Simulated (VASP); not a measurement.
These are r2SCAN meta-GGA, VASP's PBE PAW potentials (set 64) (plane waves; VASP) values and carry that method's errors.

Input for VASP

### INCAR
```
SYSTEM = Na2S
PREC = Accurate
ENCUT = 480
EDIFF = 1E-7
NELM = 100
ALGO = Normal
LREAL = .FALSE.
LASPH = .TRUE.
ISMEAR = 0
SIGMA = 0.05
METAGGA = R2SCAN
LMIXTAU = .TRUE.
LWAVE = .FALSE.
LCHARG = .FALSE.
ISIF = 2
```

POSCAR:
```
Na2S
1
    0.0000000000     3.3424385413     3.3424385413
    3.3424385413     0.0000000000     3.3424385413
    3.3424385413     3.3424385413     0.0000000000
Na S
2 1
Direct
  0.2500000000   0.2500000000   0.2500000000
  0.7500000000   0.7500000000   0.7500000000
  0.0000000000   0.0000000000   0.0000000000
```

**KPOINTS**
```
Automatic mesh
0
Gamma
6 6 6
0 0 0
```

POTCAR, in this order: Na_pv S (PBE.64 set). Program: vasp_std.

The resulting files:

**OUTCAR**
```
 ion  position               nearest neighbor table
   1  0.250  0.250  0.250-
   2  0.750  0.750  0.750-
   3  0.000  0.000  0.000-
  LATTYP: Found a face centered cubic cell.
 ALAT       =     6.6848770826
 Subroutine PRICEL returns:
 Original cell was already a primitive cell.
 Subroutine GETGRP returns: Found 48 space group operations
The static configuration has the point symmetry O_h .
The dynamic configuration has the point symmetry O_h .
 Subroutine INISYM returns: Found 48 space group operations
 Subroutine IBZKPT returns following result:
 Found     16 irreducible k-points:

 Following reciprocal coordinates:
            Coordinates               Weight
  0.000000  0.000000  0.000000      1.000000
  0.166667  0.000000  0.000000      8.000000
  0.333333  0.000000  0.000000      8.000000
  0.500000  0.000000  0.000000      4.000000
  0.166667  0.166667  0.000000      6.000000
  0.333333  0.166667  0.000000     24.000000
  0.500000  0.166667  0.000000     24.000000
 -0.333333  0.166667  0.000000     24.000000
 -0.166667  0.166667  0.000000     12.000000
  0.333333  0.333333  0.000000      6.000000
  0.500000  0.333333  0.000000     24.000000
 -0.333333  0.333333  0.000000     12.000000
  0.500000  0.500000  0.000000      3.000000
  0.500000  0.333333  0.166667     24.000000
 -0.333333  0.333333  0.166667     24.000000
 -0.333333  0.500000  0.166667     12.000000
   k-points           NKPTS =     16   k-points in BZ     NKDIM =     16   number of bands    NBANDS=     14
   number of dos      NEDOS =    301   number of ions     NIONS =      3
   total plane-waves  NPLWV =  46656
   dimension x,y,z NGX =    36 NGY =   36 NGZ =   36
   dimension x,y,z NGXF=    72 NGYF=   72 NGZF=   72
   ions per type =               2   1
   PREC   = accura    normal or accurate (medium, high low for compatibility)
   ISTART =      0    job   : 0-new  1-cont  2-samecut
   ICHARG =      2    charge: 1-file 2-atom 10-const
   ISPIN  =      1    spin polarized calculation?
   LNONCOLLINEAR =      F non collinear calculations
   LSORBIT =      F    spin-orbit coupling
   INIWAV =      1    electr: 0-lowe 1-rand  2-diag
   ENCUT  =  480.0 eV  35.28 Ry    5.94 a.u.   8.44  8.44  8.44*2*pi/ulx,y,z
   NELM   =    100;   NELMIN=  2; NELMDL= -5     # of ELM steps
   EDIFF  = 0.1E-06   stopping-criterion for ELM
   LREAL  =      F    real-space projection
   NLSPLINE    = F    spline interpolate recip. space projectors
   LMAXMIX     =    2 max onsite mixed and CHGCAR
   VOSKOWN=      0    Vosko Wilk Nusair interpolation
   EDIFFG = 0.1E-05   stopping-criterion for IOM
   NSW    =      0    number of steps for IOM
   NBLOCK =      1;   KBLOCK =      1    inner block; outer block
   IBRION =     -1    ionic relax: 0-MD 1-quasi-New 2-CG
   NFREE  =      0    steps in history (QN), initial steepest desc. (CG)
   ISIF   =      2    stress and relaxation
   ISYM   =      2    0-nonsym 1-usesym 2-fastsym
   TEIN   =    0.0    initial temperature
   TEBEG  =    0.0;   TEEND  =   0.0 temperature during run
   SMASS  =  -3.00    Nose mass-parameter (am)
   PSTRESS=    0.0 pullay stress
   NELECT =      20.0000    total number of electrons
   EFERMI =   0.00;   METHOD = LEGACY
   ISMEAR =     0;   SIGMA  =   0.05  broadening in eV -4-tet -1-fermi 0-gaus
   IALGO  =     38    algorithm
   LDIAG  =      T    sub-space diagonalisation (order eigenvalues)
   IMIX   =      4    mixing-type and parameters
     AMIX     =   0.40;   BMIX     =  1.00
     AMIX_MAG =   1.60;   BMIX_MAG =  1.00
     AMIN     =   0.10
   METAGGA = R2SCAN    functional components
   VOSKOWN =     0    Vosko Wilk Nusair interpolation
...
```

File OSZICAR:
```
       N       E                     dE             d eps       ncg     rms          rms(c)
DAV:   1     0.136453396313E+03    0.13645E+03   -0.10538E+04   448   0.142E+03
DAV:   2    -0.931448114426E+01   -0.14577E+03   -0.14308E+03   472   0.371E+02
DAV:   3    -0.214070632011E+02   -0.12093E+02   -0.12050E+02   562   0.104E+02
DAV:   4    -0.217244988025E+02   -0.31744E+00   -0.31725E+00   538   0.155E+01
DAV:   5    -0.217291308785E+02   -0.46321E-02   -0.46312E-02   576   0.225E+00    0.369E+00
DAV:   6    -0.190751111566E+02    0.26540E+01   -0.22174E+00   478   0.137E+01    0.384E+00
DAV:   7    -0.184825707301E+02    0.59254E+00   -0.26420E-01   460   0.718E+00    0.191E+00
DAV:   8    -0.197679720410E+02   -0.12854E+01   -0.92294E-01   448   0.552E+00    0.107E+00
DAV:   9    -0.189949809040E+02    0.77299E+00   -0.28395E-01   448   0.565E+00    0.665E-01
DAV:  10    -0.189077109552E+02    0.87270E-01   -0.14436E-01   448   0.493E+00    0.286E-01
DAV:  11    -0.189153613720E+02   -0.76504E-02   -0.18106E-01   448   0.530E+00    0.354E-01
DAV:  12    -0.189149811462E+02    0.38023E-03   -0.17232E-02   460   0.145E+00    0.297E-01
DAV:  13    -0.189187342573E+02   -0.37531E-02   -0.13936E-02   448   0.994E-01    0.283E-01
DAV:  14    -0.189189894912E+02   -0.25523E-03   -0.45880E-04   568   0.230E-01    0.357E-01
DAV:  15    -0.189170560822E+02    0.19334E-02   -0.12927E-03   448   0.529E-01    0.316E-01
DAV:  16    -0.189202482287E+02   -0.31921E-02   -0.13219E-03   448   0.398E-01    0.233E-01
DAV:  17    -0.189208064094E+02   -0.55818E-03   -0.37151E-04   448   0.284E-01    0.195E-01
DAV:  18    -0.189207974097E+02    0.89997E-05   -0.10840E-05   502   0.352E-02    0.193E-01
DAV:  19    -0.189207201381E+02    0.77272E-04   -0.63063E-05   454   0.684E-02    0.103E-01
DAV:  20    -0.189207149764E+02    0.51617E-05   -0.25891E-05   448   0.620E-02    0.986E-02
DAV:  21    -0.189207016241E+02    0.13352E-04   -0.68730E-06   448   0.300E-02    0.851E-02
DAV:  22    -0.189206877826E+02    0.13842E-04   -0.76293E-06   448   0.327E-02    0.399E-02
DAV:  23    -0.189206848370E+02    0.29456E-05   -0.17999E-06   472   0.128E-02    0.165E-02
DAV:  24    -0.189206875047E+02   -0.26677E-05   -0.77117E-07   448   0.102E-02    0.962E-03
DAV:  25    -0.189206877490E+02   -0.24434E-06   -0.66577E-07   448   0.105E-02    0.221E-03
DAV:  26    -0.189206870198E+02    0.72927E-06   -0.99340E-08   332   0.363E-03    0.762E-04
DAV:  27    -0.189206877417E+02   -0.72194E-06   -0.32571E-08   332   0.219E-03    0.258E-04
DAV:  28    -0.189206876757E+02    0.66005E-07   -0.72550E-09   260   0.132E-03
   1 F= -.18920688E+02 E0= -.18920688E+02  d E =-.115683E-16
```

**OUTCAR**
```
------------------------ aborting loop because EDIFF is reached ----------------------------------------
  FORCE on cell =-STRESS in cart. coord.  units (eV):
  Direction    XX          YY          ZZ          XY          YZ          ZX
  --------------------------------------------------------------------------------------
  Total       -1.0362954     -1.0362954     -1.0362954      0.0000000      0.0000000     -0.0000000
  in kB      -22.2317610    -22.2317610    -22.2317610      0.0000000      0.0000000     -0.0000000
  external PRESSURE =     -22.2317610 kB  Pullay stress =       0.0000000 kB
  volume of cell :       74.68
      direct lattice vectors                 reciprocal lattice vectors
     0.000000000  3.342438541  3.342438541    -0.149591382  0.149591382  0.149591382
     3.342438541  0.000000000  3.342438541     0.149591382 -0.149591382  0.149591382
     3.342438541  3.342438541  0.000000000     0.149591382  0.149591382 -0.149591382
 POSITION                                       TOTAL-FORCE (eV/Angst)
 -----------------------------------------------------------------------------------
      1.67122      1.67122      1.67122         0.000000      0.000000     -0.000000
      5.01366      5.01366      5.01366        -0.000000     -0.000000      0.000000
      0.00000      0.00000      0.00000        -0.000000      0.000000      0.000000
 -----------------------------------------------------------------------------------
    total drift:                                0.000000      0.000000      0.000000
  FREE ENERGIE OF THE ION-ELECTRON SYSTEM (eV)
  ---------------------------------------------------
  free  energy   TOTEN  =       -18.9206876757 eV

  energy  without entropy=      -18.9206876757  energy(sigma->0) =      -18.92068768
```
(Selected blocks of OUTCAR.)

The compound is Na2S in the antifluorite structure. This cell was strained or had an atom moved on purpose.
